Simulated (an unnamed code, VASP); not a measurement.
# InS in two plane-wave programs

One calculation is typed for both programs; each brings its own data sets. How far apart do they land? The cell is taken from a series of runs on this material, whose earlier steps may have relaxed, scaled, displaced or heated it; both programs get it as it stands.

Program: the unnamed code. Level of theory: plane waves, with VASP 6.6.1 beside it; PBEsol. Results are calculated unless marked as measured.

### Step 1. The structure

The cell holds 4 atoms: 2 In and 2 S. Its edges and angles: a = 3.998 Å, b = 3.883 Å, c = 33.700 Å, α = 90.0°, β = 90.0°, γ = 121.0°. Vacuum lies along c.

As a file:

```xyz
4
Lattice="3.9980 0.0000 0.0000 -1.9990 3.3292 0.0000 0.0000 0.0000 33.7000" Properties=species:S:1:pos:R:3
In    0.0000    2.2037   12.3909
In    0.0000    2.2037    9.6091
S     1.9990    1.1254   13.5329
S     1.9990    1.1254    8.4671
```

### Step 2. VASP: zone-centre phonons, PBEsol

Second derivatives magnify differences that forces hide, and they need a tight electronic threshold.

Lines of VASP's logs that name or quote its potential files are left out.

INCAR reads:

```
SYSTEM = InS
PREC = Accurate
ENCUT = 500
EDIFF = 1E-08
NELM = 120
ISMEAR = 0
SIGMA = 0.01
LREAL = .FALSE.
ALGO = Normal
GGA = PS
NBANDS = 25
LORBIT = 11
LWAVE = .FALSE.
LCHARG = .FALSE.
ISIF = 2
IBRION = 8
LASPH = .TRUE.
GGA_COMPAT = .FALSE.
EFERMI = MIDGAP
NELMDL = -8
KPAR = 2
```

POSCAR reads:

```
InS
1.0
    3.9979692178      0.0000000000      0.0000000000
   -1.9989846089      3.3291758713      0.0000000000
    0.0000000000      0.0000000000     33.7000000000
In S
2 2
Direct
    0.3309721124      0.6619442248      0.3676830263
    0.3309721124      0.6619442248      0.2851359648
    0.6690278876      0.3380557752      0.4015686213
    0.6690278876      0.3380557752      0.2512503698
```

KPOINTS reads:

```
Automatic mesh
0
Gamma
9 9 1
0 0 0
```

The projector-augmented-wave data sets are In_d and S (PBE family, release 64).

Started as:

```bash
> mpirun -np 2 vasp_std
```

Numbers of over 12 decimals in the logs are rounded to 6 here.

Output:

```text
[banner, memory and clock lines left out]
running    2 mpi-ranks, on    1 nodes
 distrk:  each k-point on    1 cores,    2 groups
 distr:  one band on    1 cores,    1 groups

 POSCAR found type information on POSCAR InS
 POSCAR found :  2 types and       4 ions
|                                                                             |
|               ----> ADVICE to this user running VASP <----                  |
|                                                                             |
|     You enforced a specific xc type in the INCAR file but a different       |
|     [... a line on the potential file left out ...]
|     I HOPE YOU KNOW WHAT YOU ARE DOING!                                     |
|                                                                             |

 LDA part: xc-table for (Slater+PW92), standard interpolation
 POSCAR, INCAR and KPOINTS ok, starting setup
 FFT: planning ... GRIDC
 FFT: planning ... GRID_SOFT
 FFT: planning ... GRID
 WAVECAR not read
 entering main loop
       N       E                     dE             d eps       ncg     rms          rms(c)
DAV:   1     0.305184210893E+03    0.30518E+03   -0.14760E+04  1394   0.114E+03
DAV:   2     0.208341564265E+02   -0.28435E+03   -0.27980E+03  1509   0.289E+02
DAV:   3    -0.164565205732E+02   -0.37291E+02   -0.36983E+02  1705   0.128E+02
DAV:   4    -0.174721983416E+02   -0.10157E+01   -0.10138E+01  1571   0.271E+01
DAV:   5    -0.175109253173E+02   -0.38727E-01   -0.38722E-01  1872   0.477E+00
DAV:   6    -0.175122169213E+02   -0.12916E-02   -0.12916E-02  1868   0.745E-01
DAV:   7    -0.175122403744E+02   -0.23453E-04   -0.23453E-04  1988   0.105E-01
DAV:   8    -0.175122412656E+02   -0.89121E-06   -0.89124E-06  1924   0.194E-02    0.880E+00
DAV:   9    -0.167848225941E+02    0.72742E+00   -0.16968E+00  1697   0.212E+01    0.580E+00
DAV:  10    -0.167695561815E+02    0.15266E-01   -0.72560E-01  1831   0.628E+00    0.129E+00
DAV:  11    -0.167575933232E+02    0.11963E-01   -0.95222E-02  1923   0.361E+00    0.115E+00
DAV:  12    -0.167580683336E+02   -0.47501E-03   -0.97674E-03  1439   0.526E-01    0.332E-01
DAV:  13    -0.167579308636E+02    0.13747E-03   -0.15585E-03  1959   0.423E-01    0.223E-01
DAV:  14    -0.167579722194E+02   -0.41356E-04   -0.59861E-04  1711   0.203E-01    0.471E-02
[...]
DAV:  25    -0.167581998663E+02   -0.14420E-05   -0.20871E-08  1079   0.477E-04    0.482E-04
DAV:  26    -0.167582007659E+02   -0.89961E-06   -0.96888E-09  1080   0.291E-04    0.156E-04
DAV:  27    -0.167582012269E+02   -0.46101E-06   -0.41937E-09  1093   0.289E-04    0.751E-05
DAV:  28    -0.167582016653E+02   -0.43837E-06   -0.70651E-09  1076   0.200E-04    0.149E-04
DAV:  29    -0.167582017252E+02   -0.59845E-07   -0.23038E-10  1148   0.149E-04    0.763E-05
DAV:  30    -0.167582017691E+02   -0.43937E-07    0.72237E-11   993   0.712E-05    0.183E-05
DAV:  31    -0.167582017887E+02   -0.19577E-07    0.20447E-10  1042   0.525E-05    0.266E-05
DAV:  32    -0.167582017912E+02   -0.25202E-08    0.33407E-10   873   0.326E-05
   1 F= -.16758202E+02 E0= -.16758202E+02  d E =0.000000E+00
 Linear response reoptimize wavefunctions to high precision
DAV:   1    -0.167582017949E+02   -0.36780E-08    0.34605E-10   877   0.210E-05
DAV:   2    -0.167582017948E+02    0.65484E-10    0.35280E-10   825   0.128E-05
 Linear response DOF=           6
 Linear response progress:
  Degree of freedom:   1/  6
       N       E                     dE             d eps       ncg     rms          rms(c)
RMM:   1    -0.231170485728E+00   -0.23117E+00   -0.84745E-02  2935   0.445E+00
RMM:   2    -0.233133569388E+00   -0.19631E-02   -0.18752E-02  3289   0.106E+00    0.117E-01
RMM:   3    -0.233220823418E+00   -0.87254E-04   -0.24980E-03  3726   0.345E-01    0.525E-02
RMM:   4    -0.233096867409E+00    0.12396E-03   -0.24422E-04  3812   0.122E-01    0.345E-02
RMM:   5    -0.233070861911E+00    0.26005E-04   -0.36755E-05  3860   0.459E-02    0.398E-03
RMM:   6    -0.233067733861E+00    0.31281E-05   -0.74017E-06  3982   0.194E-02    0.223E-03
RMM:   7    -0.233069995056E+00   -0.22612E-05   -0.80657E-07  4038   0.694E-03    0.173E-03
RMM:   8    -0.233071747673E+00   -0.17526E-05    0.39063E-07  3911   0.315E-03    0.490E-04
RMM:   9    -0.233071136378E+00    0.61130E-06    0.35468E-07  4071   0.149E-03    0.454E-04
RMM:  10    -0.233070859418E+00    0.27696E-06    0.41910E-07  4071   0.752E-04    0.168E-04
RMM:  11    -0.233070882824E+00   -0.23406E-07    0.16630E-08  4141   0.411E-04    0.982E-05
RMM:  12    -0.233070704515E+00    0.17831E-06    0.82720E-08  4105   0.232E-04    0.405E-05
RMM:  13    -0.233070717877E+00   -0.13363E-07    0.10188E-07  4225   0.141E-04    0.418E-05
RMM:  14    -0.233070708451E+00    0.94267E-08    0.38057E-08  4085   0.885E-05    0.344E-05
 first order change of Fermi-energy   0.25818E-03
 force on displaced ion       1 direction 1 :  -5.269   0.015   0.002
 Linear response progress:
  Degree of freedom:   2/  6
       N       E                     dE             d eps       ncg     rms          rms(c)
RMM:   1    -0.230447954766E+00   -0.23045E+00   -0.77738E-02  1795   0.448E+00
RMM:   2    -0.232647161662E+00   -0.21992E-02   -0.18974E-02  2010   0.105E+00    0.114E-01
RMM:   3    -0.232719219355E+00   -0.72058E-04   -0.24522E-03  2285   0.342E-01    0.509E-02
[...]
RMM:   3    -0.254447640333E+00    0.12659E-03   -0.32948E-03  2313   0.430E-01    0.677E-02
RMM:   4    -0.254205137202E+00    0.24250E-03   -0.36290E-04  2370   0.135E-01    0.475E-02
RMM:   5    -0.254043573929E+00    0.16156E-03   -0.71285E-05  2308   0.579E-02    0.219E-02
RMM:   6    -0.253996884838E+00    0.46689E-04   -0.27884E-05  2424   0.283E-02    0.673E-03
RMM:   7    -0.254024052862E+00   -0.27168E-04   -0.82573E-06  2307   0.103E-02    0.349E-03
RMM:   8    -0.254031348713E+00   -0.72959E-05   -0.34892E-06  2393   0.535E-03    0.237E-03
RMM:   9    -0.254031392892E+00   -0.44179E-07   -0.21216E-06  2480   0.216E-03    0.202E-03
RMM:  10    -0.254030592512E+00    0.80038E-06   -0.40510E-08  2573   0.940E-04    0.291E-03
RMM:  11    -0.254029536307E+00    0.10562E-05   -0.13471E-07  2084   0.881E-04    0.166E-03
RMM:  12    -0.254029398582E+00    0.13772E-06    0.99341E-08  2413   0.548E-04    0.101E-03
RMM:  13    -0.254029446456E+00   -0.47874E-07   -0.11981E-07  2459   0.240E-04    0.821E-04
RMM:  14    -0.254029083572E+00    0.36288E-06    0.51109E-08  2122   0.334E-04    0.158E-04
RMM:  15    -0.254029137806E+00   -0.54235E-07   -0.90155E-09  2418   0.147E-04    0.133E-04
RMM:  16    -0.254029363092E+00   -0.22529E-06    0.16165E-07  2420   0.107E-04    0.952E-05
RMM:  17    -0.254029411181E+00   -0.48089E-07    0.43140E-08  2476   0.113E-04    0.148E-04
RMM:  18    -0.254029371663E+00    0.39518E-07   -0.87933E-08  2278   0.478E-05    0.119E-04
RMM:  19    -0.254029280131E+00    0.91532E-07    0.12595E-08  2425   0.588E-05    0.478E-05
RMM:  20    -0.254029274071E+00    0.60606E-08   -0.34113E-09  2418   0.344E-05    0.287E-05
 first order change of Fermi-energy   0.55926E+00
 force on displaced ion       1 direction 3 :   0.000  -0.248 -11.383
 Linear response progress:
  Degree of freedom:   4/  6
       N       E                     dE             d eps       ncg     rms          rms(c)
RMM:   1    -0.107645586485E+00   -0.10765E+00    0.64268E-03  4292   0.188E+00
RMM:   2    -0.102313573216E+00    0.53320E-02   -0.47406E-03  3301   0.654E-01    0.177E-01
RMM:   3    -0.103065013375E+00   -0.75144E-03   -0.14491E-03  3733   0.253E-01    0.611E-02
RMM:   4    -0.103321263829E+00   -0.25625E-03   -0.24025E-04  3698   0.959E-02    0.219E-02
RMM:   5    -0.103410153888E+00   -0.88890E-04   -0.26452E-05  3936   0.327E-02    0.101E-02
RMM:   6    -0.103403697622E+00    0.64563E-05   -0.24414E-06  3924   0.951E-03    0.434E-03
RMM:   7    -0.103407593233E+00   -0.38956E-05   -0.39275E-07  3823   0.355E-03    0.139E-03
RMM:   8    -0.103412659799E+00   -0.50666E-05   -0.14778E-07  3999   0.140E-03    0.497E-04
RMM:   9    -0.103412679388E+00   -0.19588E-07    0.64856E-07  4272   0.489E-04    0.290E-04
RMM:  10    -0.103411680152E+00    0.99924E-06   -0.14718E-07  3857   0.243E-04    0.857E-05
RMM:  11    -0.103411810329E+00   -0.13018E-06   -0.10515E-06  4085   0.110E-04    0.347E-05
RMM:  12    -0.103411765715E+00    0.44614E-07    0.42952E-08  4349   0.526E-05    0.799E-05
RMM:  13    -0.103411801066E+00   -0.35351E-07   -0.35926E-08  3764   0.397E-05    0.196E-05
RMM:  14    -0.103411802183E+00   -0.11170E-08    0.23686E-08  4076   0.298E-05    0.175E-05
 first order change of Fermi-energy  -0.35218E-04
 force on displaced ion       3 direction 1 :  -5.496  -0.005  -0.001
 Linear response progress:
  Degree of freedom:   5/  6
       N       E                     dE             d eps       ncg     rms          rms(c)
RMM:   1    -0.106775323205E+00   -0.10678E+00    0.54610E-03  2593   0.188E+00
RMM:   2    -0.101701637546E+00    0.50737E-02   -0.50707E-03  2050   0.661E-01    0.168E-01
RMM:   3    -0.102448127983E+00   -0.74649E-03   -0.13343E-03  2283   0.240E-01    0.598E-02
RMM:   4    -0.102698439847E+00   -0.25031E-03   -0.22046E-04  2279   0.926E-02    0.215E-02
RMM:   5    -0.102790624526E+00   -0.92185E-04   -0.25605E-05  2392   0.312E-02    0.945E-03
RMM:   6    -0.102782198980E+00    0.84255E-05   -0.30499E-06  2388   0.906E-03    0.418E-03
RMM:   7    -0.102785333535E+00   -0.31346E-05   -0.32672E-07  2341   0.339E-03    0.135E-03
RMM:   8    -0.102790884848E+00   -0.55513E-05   -0.41197E-08  2372   0.140E-03    0.555E-04
RMM:   9    -0.102791129425E+00   -0.24458E-06    0.11690E-06  2608   0.477E-04    0.356E-04
RMM:  10    -0.102790738547E+00    0.39088E-06    0.28735E-08  2495   0.183E-04    0.253E-04
RMM:  11    -0.102790271745E+00    0.46680E-06   -0.50655E-07  2169   0.122E-04    0.885E-05
RMM:  12    -0.102790163026E+00    0.10872E-06   -0.42325E-07  2412   0.666E-05    0.366E-05
RMM:  13    -0.102790183390E+00   -0.20363E-07   -0.99243E-08  2320   0.392E-05    0.353E-05
RMM:  14    -0.102790191714E+00   -0.83242E-08    0.84867E-08  2579   0.265E-05    0.189E-05
 first order change of Fermi-energy   0.38950E-02
 force on displaced ion       3 direction 2 :  -0.000  -5.621  -0.231
 Linear response progress:
  Degree of freedom:   6/  6
       N       E                     dE             d eps       ncg     rms          rms(c)
RMM:   1    -0.137451998133E+00   -0.13745E+00    0.27219E-02  2485   0.186E+00
RMM:   2    -0.134613274221E+00    0.28387E-02   -0.39708E-03  2022   0.602E-01    0.190E-01
RMM:   3    -0.134713351101E+00   -0.10008E-03   -0.13471E-03  2342   0.256E-01    0.629E-02
RMM:   4    -0.134746336561E+00   -0.32985E-04   -0.16854E-04  2336   0.774E-02    0.347E-02
RMM:   5    -0.134750903467E+00   -0.45669E-05   -0.72268E-05  2411   0.442E-02    0.128E-02
RMM:   6    -0.134720374882E+00    0.30529E-04   -0.54778E-06  2384   0.150E-02    0.729E-03
RMM:   7    -0.134710759939E+00    0.96149E-05   -0.80072E-07  2360   0.468E-03    0.449E-03
RMM:   8    -0.134714473764E+00   -0.37138E-05   -0.60695E-07  2209   0.196E-03    0.242E-03
RMM:   9    -0.134714553564E+00   -0.79800E-07    0.76233E-07  2418   0.202E-03    0.954E-04
RMM:  10    -0.134713917554E+00    0.63601E-06    0.14054E-06  2460   0.745E-04    0.772E-04
RMM:  11    -0.134713700851E+00    0.21670E-06   -0.52752E-07  2334   0.284E-04    0.811E-04
RMM:  12    -0.134713521284E+00    0.17957E-06   -0.98671E-08  2201   0.171E-04    0.481E-04
RMM:  13    -0.134713326135E+00    0.19515E-06    0.27979E-08  2258   0.339E-04    0.540E-04
RMM:  14    -0.134713241989E+00    0.84147E-07   -0.20974E-09  2379   0.116E-04    0.419E-04
RMM:  15    -0.134713238640E+00    0.33485E-08   -0.39829E-09  2338   0.208E-04    0.220E-04
 first order change of Fermi-energy  -0.65581E+00
 force on displaced ion       3 direction 3 :   0.000  -0.241  -6.627
 Linear response finished
```

(Continued in part 2 of 2.)

[Lines on the potential files, build, host, timing and source positions are cut from VASP's logs without a mark.]

[Logs are printed without paths, hosts, clocks, repeated set-up lines and the standing remarks that a program may print on its own settings, such as how far it seeks lower states.]

[Hosts, paths, dates, database ids (printed as entryN), source tags and the programs' standing remarks are cut or masked in the printed files.]

[VASP runs that did not converge can be left out without a line of their own.]
